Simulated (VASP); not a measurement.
Calculation: revPBE GGA, VASP's PBE PAW potentials (set 64) (plane waves; VASP).

VASP ran on this input.

**INCAR**
```
# general
SYSTEM   =  CdS
PREC     =  Accurate
ENCUT    =  520   # plane-wave cut-off (eV)
LREAL    =  F
LASPH    =  T   # aspherical one-centre terms

# electronic loop
EDIFF    =  1E-6   # SCF stop (eV)
NELM     =  100
ALGO     =  Normal   # blocked Davidson
LMAXMIX  =  4   # l cut-off of mixed one-centre charges

# smearing
ISMEAR   =  0
SIGMA    =  0.05   # width (eV)

# functional
GGA      =  RE

# ions
IBRION   =  2
NSW      =  60   # most ionic steps
ISIF     =  3   # ions, shape and volume
EDIFFG   =  -0.02   # ionic stop

# output
LWAVE    =  F
LCHARG   =  F
```

**POSCAR**
```
CdS
1
    2.1236352513    -3.6782439670    -0.0000000000
    2.1236352513     3.6782439670     0.0000000000
    0.0000000000     0.0000000000     6.8976676745
Cd S
2 2
Direct
  0.6666670000   0.3333330000   0.4999970742
  0.3333330000   0.6666670000   0.9999970742
  0.6666670000   0.3333330000   0.8770029258
  0.3333330000   0.6666670000   0.3770029258
```

File KPOINTS:
```
Automatic mesh
0
Gamma
6 6 3
0 0 0
```

POTCAR, in this order: Cd S (PBE.64 set). Program: vasp_std.

The run wrote:

File OUTCAR:
```
 ion  position               nearest neighbor table
   1  0.667  0.333  0.500-   4 2.59   4 2.59   4 2.59   3 2.60
   2  0.333  0.667  1.000-   3 2.59   3 2.59   3 2.59   4 2.60
   3  0.667  0.333  0.877-   2 2.59   2 2.59   2 2.59   1 2.60
   4  0.333  0.667  0.377-   1 2.59   1 2.59   1 2.59   2 2.60
  LATTYP: Found a hexagonal cell.
 ALAT       =     4.2472703424
 C/A-ratio  =     1.6240236949
 Subroutine PRICEL returns:
 Original cell was already a primitive cell.
 Subroutine GETGRP returns: Found 12 space group operations
The static configuration has the point symmetry C_3v.
 The point group associated with its full space group is C_6v.
The dynamic configuration has the point symmetry C_3v.
 Subroutine INISYM returns: Found 12 space group operations
 Subroutine IBZKPT returns following result:
 Found     14 irreducible k-points:

 Following reciprocal coordinates:
            Coordinates               Weight
  0.000000  0.000000  0.000000      1.000000
  0.166667  0.000000  0.000000      6.000000
  0.333333  0.000000  0.000000      6.000000
  0.500000  0.000000  0.000000      3.000000
  0.166667  0.166667  0.000000      6.000000
  0.333333  0.166667  0.000000     12.000000
  0.333333  0.333333  0.000000      2.000000
  0.000000  0.000000  0.333333      2.000000
  0.166667  0.000000  0.333333     12.000000
  0.333333  0.000000  0.333333     12.000000
  0.500000  0.000000  0.333333      6.000000
  0.166667  0.166667  0.333333     12.000000
  0.333333  0.166667  0.333333     24.000000
  0.333333  0.333333  0.333333      4.000000
   k-points           NKPTS =     14   k-points in BZ     NKDIM =     14   number of bands    NBANDS=     22
   number of dos      NEDOS =    301   number of ions     NIONS =      4
   total plane-waves  NPLWV =  55296
   dimension x,y,z NGX =    32 NGY =   32 NGZ =   54
   dimension x,y,z NGXF=    64 NGYF=   64 NGZF=  108
   ions per type =               2   2
   PREC   = accura    normal or accurate (medium, high low for compatibility)
   ISTART =      0    job   : 0-new  1-cont  2-samecut
   ICHARG =      2    charge: 1-file 2-atom 10-const
   ISPIN  =      1    spin polarized calculation?
   LNONCOLLINEAR =      F non collinear calculations
   LSORBIT =      F    spin-orbit coupling
   INIWAV =      1    electr: 0-lowe 1-rand  2-diag
   ENCUT  =  520.0 eV  38.22 Ry    6.18 a.u.   7.90  7.90 12.83*2*pi/ulx,y,z
   NELM   =    100;   NELMIN=  2; NELMDL= -5     # of ELM steps
   EDIFF  = 0.1E-05   stopping-criterion for ELM
   LREAL  =      F    real-space projection
   NLSPLINE    = F    spline interpolate recip. space projectors
   LMAXMIX     =    4 max onsite mixed and CHGCAR
   VOSKOWN=      0    Vosko Wilk Nusair interpolation
   EDIFFG = -.2E-01   stopping-criterion for IOM
   NSW    =     60    number of steps for IOM
   NBLOCK =      1;   KBLOCK =     60    inner block; outer block
   IBRION =      2    ionic relax: 0-MD 1-quasi-New 2-CG
   NFREE  =      1    steps in history (QN), initial steepest desc. (CG)
   ISIF   =      3    stress and relaxation
   ISYM   =      2    0-nonsym 1-usesym 2-fastsym
   TEIN   =    0.0    initial temperature
   TEBEG  =    0.0;   TEEND  =   0.0 temperature during run
   SMASS  =  -3.00    Nose mass-parameter (am)
   PSTRESS=    0.0 pullay stress
   NELECT =      36.0000    total number of electrons
   EFERMI =   0.00;   METHOD = LEGACY
   ISMEAR =     0;   SIGMA  =   0.05  broadening in eV -4-tet -1-fermi 0-gaus
   IALGO  =     38    algorithm
   LDIAG  =      T    sub-space diagonalisation (order eigenvalues)
   IMIX   =      4    mixing-type and parameters
     AMIX     =   0.40;   BMIX     =  1.00
     AMIX_MAG =   1.60;   BMIX_MAG =  1.00
     AMIN     =   0.10
   GGA     = RE    functional components
...
```

File OSZICAR:
```
       N       E                     dE             d eps       ncg     rms          rms(c)
DAV:   1     0.248676758001E+03    0.24868E+03   -0.17566E+04   616   0.149E+03
DAV:   2     0.193178911395E+01   -0.24674E+03   -0.24156E+03   688   0.355E+02
DAV:   3    -0.121432107793E+02   -0.14075E+02   -0.14023E+02   742   0.842E+01
DAV:   4    -0.122993434973E+02   -0.15613E+00   -0.15606E+00   720   0.903E+00
DAV:   5    -0.123021744472E+02   -0.28309E-02   -0.28309E-02   754   0.118E+00    0.105E+01
DAV:   6    -0.111949170222E+02    0.11073E+01   -0.26494E+00   768   0.155E+01    0.841E+00
DAV:   7    -0.111830191458E+02    0.11898E-01   -0.77882E-01   718   0.512E+00    0.406E+00
DAV:   8    -0.111872615407E+02   -0.42424E-02   -0.98198E-02   686   0.332E+00    0.526E-01
DAV:   9    -0.111861936592E+02    0.10679E-02   -0.19084E-02   752   0.172E+00    0.155E-01
DAV:  10    -0.111869489846E+02   -0.75533E-03   -0.18750E-03   670   0.430E-01    0.139E-01
DAV:  11    -0.111873599715E+02   -0.41099E-03   -0.62875E-04   720   0.171E-01    0.927E-02
DAV:  12    -0.111873923614E+02   -0.32390E-04   -0.34713E-04   724   0.146E-01    0.974E-03
DAV:  13    -0.111874004273E+02   -0.80659E-05   -0.27862E-05   700   0.412E-02    0.676E-03
DAV:  14    -0.111874019027E+02   -0.14754E-05   -0.29996E-06   624   0.165E-02    0.441E-03
DAV:  15    -0.111874023142E+02   -0.41147E-06   -0.34342E-06   522   0.147E-02
   1 F= -.11187402E+02 E0= -.11187402E+02  d E =-.111874E+02
```

OUTCAR:
```
------------------------ aborting loop because EDIFF is reached ----------------------------------------
  FORCE on cell =-STRESS in cart. coord.  units (eV):
  Direction    XX          YY          ZZ          XY          YZ          ZX
  --------------------------------------------------------------------------------------
  Total        0.0012618      0.0012618      0.0559622      0.0000000      0.0000000     -0.0000000
  in kB        0.0187603      0.0187603      0.8320562      0.0000000      0.0000000     -0.0000000
  external PRESSURE =       0.2898589 kB  Pullay stress =       0.0000000 kB
  volume of cell :      107.76
      direct lattice vectors                 reciprocal lattice vectors
     2.123635251 -3.678243967  0.000000000     0.235445329 -0.135934431  0.000000000
     2.123635251  3.678243967  0.000000000     0.235445329  0.135934431  0.000000000
     0.000000000  0.000000000  6.897667675     0.000000000  0.000000000  0.144976541
  FREE ENERGIE OF THE ION-ELECTRON SYSTEM (eV)
  ---------------------------------------------------
  free  energy   TOTEN  =       -11.1874023142 eV

  energy  without entropy=      -11.1874023142  energy(sigma->0) =      -11.18740231

 reached required accuracy - stopping structural energy minimisation
```
(Selected blocks of OUTCAR.)

The compound is CdS in the wurtzite structure. It was relaxed first, which changed the volume by +8 %. The start is the result of an earlier pass.
